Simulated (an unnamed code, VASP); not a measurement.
## TaN in two plane-wave programs

One calculation is typed for both programs; each brings its own data sets. How far apart do they land? The structure shown is the end of the unnamed-code relaxation below.

Method: plane waves, with VASP 6.6.1 beside it; PBEsol, in the unnamed code.

## 1. Set-up

The structure is trigonal, space group R-3m (No. 166). Conventional cell: a = 3.000 Å, b = 3.000 Å, c = 7.926 Å, α = 90.00°, β = 90.00°, γ = 120.00°. Nearest to Ta lie 6 N at 2.18 Å. Nearest to N lie 6 Ta at 2.18 Å. Farther neighbours and most contacts between anions are not listed.

## 2. The unnamed code: relaxation, PBEsol

The unnamed code runs on its PAW soft_1 files.

This run makes the geometry at which the two programs are then compared.

input.yaml

```yaml
crystal:
  lattice:
    - [3.00040788, 0.0, 0.0]
    - [-1.50020394, 2.5984294458, 0.0]
    - [0.0, 0.0, 7.713153896]
  atoms:
    - { symbol: Ta, position: [0.0, 0.0, 0.0] }
    - { symbol: Ta, position: [0.3333333, 0.6666667, 0.3333333] }
    - { symbol: Ta, position: [0.6666667, 0.3333333, 0.6666667] }
    - { symbol: "N", position: [0.0, 0.0, 0.5] }
    - { symbol: "N", position: [0.3333333, 0.6666667, 0.8333333] }
    - { symbol: "N", position: [0.6666667, 0.3333333, 0.1666667] }
kpoints:
  mp_grid: { grid: [17, 17, 6] }
scf:
  occupations: { method: fermi_dirac, width: 0.05 }
hamiltonian:
  xc: pbesol
  pseudopotentials: { kind: paw, paw: { folder: soft_1 }, xc_functional: pbe }
basis:
  ecutwfc: 600
output:
  forces: true
  stress: true
relax:
  f_tol: 0.005
  max_steps: 70
  cell: { stress_tol: 0.02, p_target: 0, fix: [a, b, alpha, beta, gamma] }
```

Command:

```sh
dft run input.yaml --threads 4 --pin off --max-ram 10240MiB --backend cpu --events-out ev --progress --plain --runs-dir out
```

Numbers of over 12 decimals in the logs are rounded to 6 here.

Output:

```text
Engine: dft, x86_64-unknown-linux-gnu
Pseudopotentials: kind: paw
Pseudopotential: Ta, paw, valence charge 13, recommended cutoff 420 eV (normal), soft_1/Ta.paw
Pseudopotential: N, paw, valence charge 5, recommended cutoff 420 eV (normal), soft_1/N.paw
Functional definition: PBEsol
  exchange = pbesol_x
  correlation = pbesol_c
Crystal: 6 atoms, lattice volume = 60.134 Å³
Basis set: ecut = 600 eV, 2005 PW (Γ), exchange–correlation on 48×48×128 points (8 copies of the dense FFT grid, shifted against one another)
Bands: 33, of which v1, the nominal top of the filled ones, is band 27 counted from 1 (26 counted from 0)
Symmetry: 36 space group operations
Space group: R-3m (ITA 166), of the structure as read, at distance tolerance 3.9e-5 Å
k-points: 180 of 1734
Non-local potential: Ta, projectors of the file, l = 0: 3, l = 1: 2, l = 2: 2, l = 3: 1
Non-local potential: N, projectors of the file, l = 0: 2, l = 1: 2, l = 2: 1
PAW form: soft (Blöchl's): semilocal exchange-correlation on the pseudo side does not see the compensation charge
PAW frozen core: Ta, regenerated for the run's functional, and the local potential with it (the file was generated under x = pbe(κ = 0.804, μ = 0.219515), c = pbe(β = 0.066725))
PAW frozen core: N, regenerated for the run's functional, and the local potential with it (the file was generated under x = pbe(κ = 0.804, μ = 0.219515), c = pbe(β = 0.066725))
PAW one-centre angular grid: Ta, 590 points (default); XC on 64 Gauss nodes
PAW one-centre angular grid: N, 110 points (default); XC on 64 Gauss nodes
Initial density: superposition of atomic densities (chi_scale 0.1, normalization cell, long waves kept (reshape's long-wave potential 0.00 eV rms))
Initial wavefunctions: pseudopotential atomic-orbital guess
Functional: x = pbesol(κ = 0.804, μ = 0.123457), c = pbesol(β = 0.046)
SCF iter   1: F=—  HF=-30564.128745 eV  |F-HF|=—  |Δ(HF+E_count)|=         —  Δρ=5.29e-2  dr2=1.69e0  ethr=3.10e-3  ⟨swp⟩=5.3  Hψ=23759  notcnv=0
preconditioner: auto → Kerker (q_TF=auto, 2.680 Å⁻¹)  [metal: Δε(μ)=0.020 eV  Ē_g=10.518 eV  σ=0.050 eV  W_gap=0.10  n_scr=24 (ndim 8)  ℏωp=26.2 eV  f_vac=0.000  D(μ)=2.28/eV (n_scr^D=24)]
SCF iter   2: F=—  HF=-30563.812995 eV  |F-HF|=—  |Δ(HF+E_count)|=   3.16e-1  Δρ=2.61e-2  dr2=1.88e-1  ethr=3.10e-3  ⟨swp⟩=2.2  Hψ=10256  notcnv=0  defer=85
SCF iter   3: F=—  HF=-30563.794652 eV  |F-HF|=—  |Δ(HF+E_count)|=   1.83e-2  Δρ=1.11e-2  dr2=3.18e-2  ethr=3.49e-4  ⟨swp⟩=2.0  Hψ=6561  notcnv=0  defer=97
SCF iter   4: F=—  HF=-30563.789998 eV  |F-HF|=—  |Δ(HF+E_count)|=   4.65e-3  Δρ=9.64e-4  dr2=4.96e-4  ethr=5.89e-5  ⟨swp⟩=2.0  Hψ=6807  notcnv=0  defer=97
SCF iter   5: F=—  HF=-30563.789984 eV  |F-HF|=—  |Δ(HF+E_count)|=   1.37e-5  Δρ=3.18e-4  dr2=6.67e-5  ethr=9.19e-7  ⟨swp⟩=2.0  Hψ=8586  notcnv=0  defer=97
SCF iter   6: F=—  HF=-30563.789973 eV  |F-HF|=—  |Δ(HF+E_count)|=   1.12e-5  Δρ=4.85e-5  dr2=1.39e-6  ethr=1.24e-7  ⟨swp⟩=2.0  Hψ=8619  notcnv=0  defer=97
SCF iter   7: F=-30563.789973 eV  HF=-30563.789973 eV  |F-HF|=2.58e-9  |Δ(HF+E_count)|=   2.47e-7  Δρ=5.19e-6  dr2=9.83e-9  ethr=1.85e-10  ⟨swp⟩=5.0  Hψ=22909  notcnv=0
SCF 1 converged in 7 iterations: F = -30563.789973 eV  dr2 = 9.83e-9
  greatest PAW one-centre occupation: 0.999 electrons in one spin orbital (limit 2), on the Ta atom at site 2 (counted from 0), in its partial waves of l = 0
relax step   1: F+E_penalty+E_count = -30563.78997296 eV  Δ(F+E_penalty+E_count) = +0.000e0 eV  max|allowed force component| = 2.113e-26 eV/Å  Δτ_max = 0.0000 Å  P = +17.117 GPa  Ω = 60.134 Å³  fix = [a, b, alpha, beta, gamma]  reactions: a +19.597, b +19.597 GPa  (7 SCF iters, dr2 threshold 1.00e-7 eV, accepted)
[...]
relax step   2: F+E_penalty+E_count = -30563.84985186 eV  Δ(F+E_penalty+E_count) = -5.988e-2 eV  max|allowed force component| = 2.381e-26 eV/Å  Δτ_max = 0.0000 Å  P = +5.928 GPa  Ω = 61.846 Å³  energy of the carried Pulay correction = -2.056e-4 eV  fix = [a, b, alpha, beta, gamma]  reactions: a +9.062, b +9.062 GPa  (6 SCF iters, dr2 threshold 6.00e-7 eV, accepted)
[...]
relax step   3: F+E_penalty+E_count = -30563.84991167 eV  Δ(F+E_penalty+E_count) = -5.981e-5 eV  max|allowed force component| = 2.402e-26 eV/Å  Δτ_max = 0.0000 Å  P = +6.209 GPa  Ω = 61.800 Å³  energy of the carried Pulay correction = -2.001e-4 eV  fix = [a, b, alpha, beta, gamma]  reactions: a +9.332, b +9.332 GPa  (4 SCF iters, dr2 threshold 2.87e-7 eV, accepted)
[...]
relax step   4: F+E_penalty+E_count = -30563.84991292 eV  Δ(F+E_penalty+E_count) = -1.245e-6 eV  max|allowed force component| = 3.159e-26 eV/Å  Δτ_max = 0.0000 Å  P = +6.243 GPa  Ω = 61.794 Å³  energy of the carried Pulay correction = -1.994e-4 eV  fix = [a, b, alpha, beta, gamma]  reactions: a +9.364, b +9.364 GPa  (4 SCF iters, dr2 threshold 3.18e-9 eV, accepted)
[...]
relax step   5: F+E_penalty+E_count = -30563.85012952 eV  Δ(F+E_penalty+E_count) = -2.166e-4 eV  max|allowed force component| = 1.866e-26 eV/Å  Δτ_max = 0.0000 Å  P = +6.243 GPa  Ω = 61.794 Å³  fix = [a, b, alpha, beta, gamma]  reactions: a +9.364, b +9.364 GPa  stress off target by 2.83e-3 GPa on what of the cell is left free  SCF on the basis re-selected at this cell (its energy is not comparable with the rows above)  (4 SCF iters)
basis re-selected at this cell: Δ(F+E_penalty+E_count) = -2.166e-4 eV, ΔP = +0.001 GPa vs the last step (what re-selecting the basis moved, of the pressure what is left beyond the Pulay correction that the steps carried, after the strain that the cell walked since its last selection, with what the two solves' SCF thresholds leave and, on support functions, any second-order correction that the steps lacked; it is no m [...]
SCF converged after 4 iterations
Free energy (F): -30563.850130 eV
Harris-Foulkes:  -30563.850130 eV  (|F-HF|=2.55e-11)
Internal energy: -30563.826821 eV  (E = F + TS)
E sigma→0 (E₀):  -30563.838475 eV
Entropy (-TS):   -0.023309 eV (-3.885 meV/atom)
Fermi energy:    22.087980 eV
--- Per-component energies (eV) ---
  E_band       = -109.099544
  E_kinetic    = 1580.916966
  E_local      = -1645.697185  (includes V_loc(G=0)·N_el)
  E_nonlocal   = 79.931172
  E_hartree    = 592.937337
  E_xc         = -1139.420246
  E_vxc        = -933.793828  (∫ρ·V_xc dr)
  E_paw        = -24914.558524  (= ΣΔE_a)
  E_vpaw       = -376.331477  (= ΣTr[D̂ρ^β])
  E_aug_tail   = 0.000162  (compensation charges beyond the density's cutoff)
  E_ewald      = -5118.661937
  E_core_change = 0.725435  (= ΣΔE_core)
  E_smearing   = -0.023309  (= −TS)
  E_closure    = 0.000000  (closes the sum)
  Σ components = -30563.850130   (vs F -30563.850130, Δ=0.00e0)
--- Forces (eV/Å), atoms counted from 1 ---
  atom   1  Ta     0.00000000    -0.00000000     0.00000000
  atom   2  Ta     0.00000000    -0.00000000     0.00000000
  atom   3  Ta     0.00000000     0.00000000    -0.00000000
  atom   4  N      0.00000000    -0.00000000     0.00000000
  atom   5  N      0.00000000    -0.00000000     0.00000000
  atom   6  N      0.00000000    -0.00000000     0.00000000
  max |Σ_I F_I| component: 2.13e-26 eV/Å
--- Stress (GPa, compression-positive) ---
        9.363509       0.000000      -0.000000
        0.000000       9.363509      -0.000000
        0.000000       0.000000       0.002830
  P = ⅓ Tr σ = 6.2433 GPa (62.433 kbar)
--- Relaxed structure (4 steps of the walk, 4 accepted, 1 SCFs on fresh bases) ---
  F+E_penalty+E_count = -30563.85012952 eV   max|allowed force component| = 1.866e-26 eV/Å   (the final SCF, on the basis selected at the relaxed cell)
  cell:  # Å, volume = 61.7943 Å³
    - [3.000408, 0, 0]
    - [-1.500204, 2.598429, 0]
    - [0, 0, 7.926059]
  atoms:
    - { symbol: Ta, position: [0, 0, 0] }
    - { symbol: Ta, position: [0.333333, 0.666667, 0.333333] }
    - { symbol: Ta, position: [0.666667, 0.333333, 0.666667] }
    - { symbol: N, position: [0, 0, 0.500000] }
    - { symbol: N, position: [0.333333, 0.666667, 0.833333] }
    - { symbol: N, position: [0.666667, 0.333333, 0.166667] }
```

Wall time 9.8 s (4 threads of AMD EPYC 9B45 (Zen 5), shared host); peak memory 0.8 GiB.

## 3. VASP: single point, PBEsol

The same cell, functional, mesh and smearing now go to VASP, with its own data sets.

Lines of VASP's logs that name or quote its potential files are left out.

INCAR

```
SYSTEM = TaN
PREC = Accurate
ENCUT = 600
EDIFF = 1E-06
NELM = 120
ISMEAR = -1
SIGMA = 0.05
LREAL = .FALSE.
ALGO = Normal
GGA = PS
NBANDS = 30
LASPH = .TRUE.
LORBIT = 11
LWAVE = .FALSE.
LCHARG = .FALSE.
ISIF = 2
GGA_COMPAT = .FALSE.
KPAR = 2
```

POSCAR

```
TaN
1.0
    3.0004078800      0.0000000000      0.0000000000
   -1.5002039400      2.5984294458      0.0000000000
    0.0000000000      0.0000000000      7.9260589750
Ta N
3 3
Direct
    0.0000000000      0.0000000000      0.0000000000
    0.3333333333      0.6666666667      0.3333333333
    0.6666666667      0.3333333333      0.6666666667
    0.0000000000      0.0000000000      0.5000000000
    0.3333333333      0.6666666667      0.8333333333
    0.6666666667      0.3333333333      0.1666666667
```

KPOINTS

```
Automatic mesh
0
Gamma
17 17 6
0 0 0
```

Potentials, in the order of the species: Ta_pv and N (PBE family, release 64).

Command:

```sh
mpirun -np 2 vasp_std
```

Output:

```text
[banner, memory and clock lines left out]
running    2 mpi-ranks, on    1 nodes
 distrk:  each k-point on    1 cores,    2 groups
 distr:  one band on    1 cores,    1 groups

 POSCAR found type information on POSCAR TaN
 POSCAR found :  2 types and       6 ions
|                                                                             |
|               ----> ADVICE to this user running VASP <----                  |
|                                                                             |
|     You enforced a specific xc type in the INCAR file but a different       |
|     [... a line on the potential file left out ...]
|     I HOPE YOU KNOW WHAT YOU ARE DOING!                                     |
|                                                                             |

 LDA part: xc-table for (Slater+PW92), standard interpolation
 POSCAR, INCAR and KPOINTS ok, starting setup
 FFT: planning ... GRIDC
 FFT: planning ... GRID_SOFT
 FFT: planning ... GRID
 WAVECAR not read
 entering main loop
       N       E                     dE             d eps       ncg     rms          rms(c)
DAV:   1     0.481153672497E+03    0.48115E+03   -0.28816E+04 10800   0.190E+03
DAV:   2    -0.456299310708E+02   -0.52678E+03   -0.50939E+03 12326   0.525E+02
DAV:   3    -0.770975710908E+02   -0.31468E+02   -0.30653E+02 13504   0.121E+02
DAV:   4    -0.778824123872E+02   -0.78484E+00   -0.75815E+00 13928   0.166E+01
DAV:   5    -0.779004150932E+02   -0.18003E-01   -0.17886E-01 13646   0.185E+00    0.448E+01
DAV:   6    -0.698209764555E+02    0.80794E+01   -0.45816E+01 13606   0.389E+01    0.204E+01
DAV:   7    -0.695870655364E+02    0.23391E+00   -0.21504E+00 13004   0.842E+00    0.948E+00
DAV:   8    -0.695320127658E+02    0.55053E-01   -0.17869E-01 12992   0.298E+00    0.631E-01
DAV:   9    -0.695257978443E+02    0.62149E-02   -0.40592E-02 13496   0.964E-01    0.215E-01
DAV:  10    -0.695256376463E+02    0.16020E-03   -0.60564E-03 14154   0.553E-01    0.107E-01
DAV:  11    -0.695253622149E+02    0.27543E-03   -0.10131E-03 13524   0.181E-01    0.246E-02
DAV:  12    -0.695253607917E+02    0.14232E-05   -0.10366E-04 15122   0.578E-02    0.515E-03
DAV:  13    -0.695253600346E+02    0.75705E-06   -0.30502E-06 11590   0.102E-02
   1 F= -.69525360E+02 E0= -.69513736E+02  d E =-.232486E-01
```

Parts of OUTCAR (step 3):

```text
ion  position               nearest neighbor table
   1  0.000  0.000  0.000-   5 2.18   6 2.18   6 2.18   5 2.18   6 2.18   5 2.18   2 3.16   3 3.16
                             2 3.16   3 3.16   3 3.16   2 3.16
   2  0.333  0.667  0.333-   6 2.18   6 2.18   6 2.18   4 2.18   4 2.18   4 2.18   1 3.16   1 3.16
                             1 3.16   3 3.16   3 3.16   3 3.16
   3  0.667  0.333  0.667-   5 2.18   5 2.18   5 2.18   4 2.18   4 2.18   4 2.18   1 3.16   1 3.16
                             1 3.16   2 3.16   2 3.16   2 3.16
   4  0.000  0.000  0.500-   2 2.18   3 2.18   3 2.18   2 2.18   3 2.18   2 2.18
   5  0.333  0.667  0.833-   3 2.18   3 2.18   3 2.18   1 2.18   1 2.18   1 2.18
   6  0.667  0.333  0.167-   2 2.18   2 2.18   2 2.18   1 2.18   1 2.18   1 2.18

  LATTYP: Found a hexagonal cell.
 ALAT       =     3.0004078800
 C/A-ratio  =     2.6416604982

 Subroutine GETGRP returns: Found 12 space group operations
 (whereof 12 operations were pure point group operations)

The static configuration has the point symmetry D_3d.

 Found    180 irreducible k-points:

   k-points           NKPTS =    180   k-points in BZ     NKDIM =    180   number of bands    NBANDS=     30

   dimension x,y,z NGX =    24 NGY =   24 NGZ =   64
   dimension x,y,z NGXF=    48 NGYF=   48 NGZF=  128

   ENCUT  =  600.0 eV  44.10 Ry    6.64 a.u.   5.99  5.99 15.83*2*pi/ulx,y,z

   NELECT =      48.0000    total number of electrons

 k-points in reciprocal lattice and weights: Automatic mesh
   0.00000000  0.00000000  0.00000000       0.001
   0.05882353  0.00000000  0.00000000       0.003
   0.11764706  0.00000000  0.00000000       0.003
   0.17647059 -0.00000000  0.00000000       0.003
   0.23529412  0.00000000  0.00000000       0.003
   0.29411765  0.00000000  0.00000000       0.003
   0.35294118  0.00000000  0.00000000       0.003
   0.41176471  0.00000000  0.00000000       0.003
   0.47058824  0.00000000  0.00000000       0.003
[...]
0.29411765  0.29411765  0.50000000       0.003
   0.35294118  0.29411765  0.50000000       0.003

 average (electrostatic) potential at core
       1 -34.1780       2 -34.1780       3 -34.1780       4 -61.0092       5 -61.0092
       6 -61.0092

 E-fermi :   9.6634

 k-point     1 :       0.0000    0.0000    0.0000
  band No.  band energies     occupation
    ...
     20       6.0560      2.00000
     21       6.0560      2.00000
     22       6.6434      2.00000
     23       7.8680      2.00000
     24       7.8680      2.00000
     25       9.7937      0.13752
     26       9.7937      0.13751
     27       9.8741      0.02916
     28       9.8742      0.02909
     29      10.3206      0.00000
    ...

 k-point     2 :       0.0588    0.0000    0.0000
  band No.  band energies     occupation
    ...
     22       6.7797      2.00000
     23       7.9424      2.00000
     24       8.0485      2.00000
     25       9.2845      1.99898
     26       9.6768      0.86673
     27      10.0152      0.00176
     28      10.0931      0.00037
     29      10.3205      0.00000
     30      10.4940      0.00000

 k-point     3 :       0.1176    0.0000    0.0000
  band No.  band energies     occupation
    ...
     21       5.3421      2.00000
     22       7.0092      2.00000
     23       8.1250      2.00000
     24       8.4574      2.00000
     25       8.4836      2.00000
     26       9.7794      0.17909
     27       9.8800      0.02597
     28      10.6709      0.00000
     29      11.0239      0.00000
     30      11.2128      0.00000

  Total        4.0730875      4.0730875      0.5207460      0.0000000      0.0000000      0.0000000
  in kB      105.6053195    105.6053195     13.5016860      0.0000000      0.0000000      0.0000000
  external PRESSURE =      74.9041084 kB  Pullay stress =       0.0000000 kB

  energy-cutoff  :      600.00
  volume of cell :       61.79
      direct lattice vectors                 reciprocal lattice vectors
     3.000407880  0.000000000  0.000000000     0.333288019  0.192423928  0.000000000
    -1.500203940  2.598429446  0.000000000     0.000000000  0.384847856  0.000000000
     0.000000000  0.000000000  7.926058975     0.000000000  0.000000000  0.126166106

 POSITION                                       TOTAL-FORCE (eV/Angst)
 -----------------------------------------------------------------------------------
      0.00000      0.00000      0.00000         0.000000      0.000000     -0.000000
     -0.00000      1.73229      2.64202         0.000000      0.000000     -0.000000
      1.50020      0.86614      5.28404         0.000000      0.000000      0.000000
      0.00000      0.00000      3.96303         0.000000      0.000000     -0.000000
     -0.00000      1.73229      6.60505        -0.000000      0.000000     -0.000000
      1.50020      0.86614      1.32101        -0.000000     -0.000000      0.000000
 -----------------------------------------------------------------------------------
    total drift:                               -0.000000      0.000000     -0.000000

  FREE ENERGIE OF THE ION-ELECTRON SYSTEM (eV)
  ---------------------------------------------------
  free  energy   TOTEN  =       -69.5253600346 eV

  energy  without entropy=      -69.5021114053  energy(sigma->0) =      -69.51373572

 total charge
# of ion       s       p       d       tot
------------------------------------------
    1        0.285   6.241   2.503   9.029
    2        0.285   6.241   2.503   9.029
    3        0.285   6.241   2.503   9.029
    4        1.222   2.542   0.000   3.764
    5        1.222   2.542   0.000   3.764
    6        1.222   2.542   0.000   3.764
--------------------------------------------------
tot          4.521  26.350   7.509  38.380

[... 3 further parts left out ...]
```

The run ends at a pressure of 7.49 GPa.

## 4. Comparison

Known differences besides the potentials themselves: the data sets hold 54 valence electrons in the unnamed code (on its PAW soft_1 files) and 48 in VASP; the unnamed code makes its cores anew for this functional, VASP keeps those of its PBE data sets; the unnamed code's pressure holds a Pulay correction, VASP's none. Total energies have different zeros and are not compared.

Both answers:

| quantity | unnamed code | VASP | difference |
| --- | --- | --- | --- |
| pressure (GPa) | 6.24 | 7.49 | -1.25 |

## 5. What came out

```json
{
  "difference in pressure (single point, PBEsol)": "-1.2 GPa"
}
```

In words: The difference in pressure is -1.2 GPa (single point, PBEsol), beyond the 1 GPa picked in this series as the mark of a large difference. The data sets hold unlike numbers of valence electrons (54 in the unnamed code and 48 in VASP), so part of the differences may come from the potentials. What causes the difference of the single point, PBEsol pair stays open here. How closely two codes agree says nothing of how well the functional describes the real material.

[Lines on the potential files, build, host, timing and source positions are cut from VASP's logs without a mark.]

[Logs are printed without paths, hosts, clocks, repeated set-up lines and the standing remarks that a program may print on its own settings, such as how far it seeks lower states.]

[Hosts, paths, dates, database ids (printed as entryN), source tags and the programs' standing remarks are cut or masked in the printed files.]

[VASP runs that did not converge can be left out without a line of their own.]
